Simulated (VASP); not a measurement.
VASP ran on this input.

INCAR:
```
SYSTEM = Fe
PREC = Accurate
ENCUT = 400
EDIFF = 1E-6
NELM = 40
ALGO = Normal
LREAL = .FALSE.
LASPH = .TRUE.
ISMEAR = 1
SIGMA = 0.1
GGA = PE
LMAXMIX = 4
ISPIN = 2
LORBIT = 10
LWAVE = .FALSE.
LCHARG = .FALSE.
ISIF = 2
```

File KPOINTS:
```
Automatic mesh
0
Gamma
13 13 13
0 0 0
```

POSCAR:
```
Fe
1
   -1.4350000000     1.4350000000     1.4350000000
    1.4350000000    -1.4350000000     1.4350000000
    1.4350000000     1.4350000000    -1.4350000000
Fe
2
Direct
  0.0000000000   0.0000000000   0.0000000000
  0.0200000000   0.0200000000   0.0200000000
```

POTCAR, in this order: Fe (PBE.64 set). Program: vasp_std.

The resulting files:

standard output:
```
...
 POSCAR found :  1 types and       2 ions
 Reading from existing POTCAR

 -----------------------------------------------------------------------------
|                                                                             |
|           W    W    AA    RRRRR   N    N  II  N    N   GGGG   !!!           |
|           W    W   A  A   R    R  NN   N  II  NN   N  G    G  !!!           |
|           W    W  A    A  R    R  N N  N  II  N N  N  G       !!!           |
|           W WW W  AAAAAA  RRRRR   N  N N  II  N  N N  G  GGG   !            |
|           WW  WW  A    A  R   R   N   NN  II  N   NN  G    G                |
|           W    W  A    A  R    R  N    N  II  N    N   GGGG   !!!           |
|                                                                             |
|     You requested a magnetic or noncollinear calculation, but did not       |
|     specify the initial magnetic moment with the MAGMOM tag. Note that      |
|     a default of 1 will be used for all atoms. This ferromagnetic setup     |
|     may break the symmetry of the crystal, in particular it may rule        |
|     out finding an antiferromagnetic solution. Thence, we recommend         |
|     setting the initial magnetic moment manually or verifying carefully     |
|     that this magnetic setup is desired.                                    |
|                                                                             |
 -----------------------------------------------------------------------------

 Reading from existing POTCAR
 LDA part: xc-table for (Slater+PW92), standard interpolation

 -----------------------------------------------------------------------------
|                                                                             |
|           W    W    AA    RRRRR   N    N  II  N    N   GGGG   !!!           |
|           W    W   A  A   R    R  NN   N  II  NN   N  G    G  !!!           |
|           W    W  A    A  R    R  N N  N  II  N N  N  G       !!!           |
|           W WW W  AAAAAA  RRRRR   N  N N  II  N  N N  G  GGG   !            |
|           WW  WW  A    A  R   R   N   NN  II  N   NN  G    G                |
|           W    W  A    A  R    R  N    N  II  N    N   GGGG   !!!           |
|                                                                             |
|     The distance between some ions is very small. Please check the          |
|     nearest-neighbor list in the OUTCAR file.                               |
|     I HOPE YOU KNOW WHAT YOU ARE DOING!                                     |
|                                                                             |
 -----------------------------------------------------------------------------

 POSCAR, INCAR and KPOINTS ok, starting setup
 WAVECAR not read
 entering main loop
       N       E                     dE             d eps       ncg     rms          rms(c)

 -----------------------------------------------------------------------------
|                                                                             |
|     EEEEEEE  RRRRRR   RRRRRR   OOOOOOO  RRRRRR      ###     ###     ###     |
|     E        R     R  R     R  O     O  R     R     ###     ###     ###     |
|     E        R     R  R     R  O     O  R     R     ###     ###     ###     |
|     EEEEE    RRRRRR   RRRRRR   O     O  RRRRRR       #       #       #      |
|     E        R   R    R   R    O     O  R   R                               |
|     E        R    R   R    R   O     O  R    R      ###     ###     ###     |
|     EEEEEEE  R     R  R     R  OOOOOOO  R     R     ###     ###     ###     |
|                                                                             |
|     EDDAV: Call to ZHEGV failed. Returncode = 9 2 16                        |
|                                                                             |
|       ---->  I REFUSE TO CONTINUE WITH THIS SICK JOB ... BYE!!! <----       |
|                                                                             |
 -----------------------------------------------------------------------------
```

Read input and log: which fault does this run have?
A) one atom is typed twice, on or next to the same site
B) MAGMOM holds more values than there are atoms
C) the lattice vectors carry noise near SYMPREC
D) the Γ-only program was given a k-mesh

A, one atom is typed twice, on or next to the same site. VASP stops with an error: EDDAV: Call to ZHEGV failed. Returncode = 9 2 16 ----> I REFUSE TO CONTINUE WITH THIS SICK JOB ... BYE!!! <----

To mend it, set MAGMOM = 2.5, correct POSCAR.
**POSCAR**
```
Fe
1
   -1.4350000000     1.4350000000     1.4350000000
    1.4350000000    -1.4350000000     1.4350000000
    1.4350000000     1.4350000000    -1.4350000000
Fe
1
Direct
  0.0000000000   0.0000000000   0.0000000000
```
The mended run (PBE GGA, plane waves, VASP's PBE PAW potentials (set 64)) converges, and its OSZICAR ends with
```
   1 F= -.82262588E+01 E0= -.82261999E+01  d E =-.176767E-03  mag=     2.2181
```

The compound is Fe in the bcc structure. The cell was not relaxed at this level.
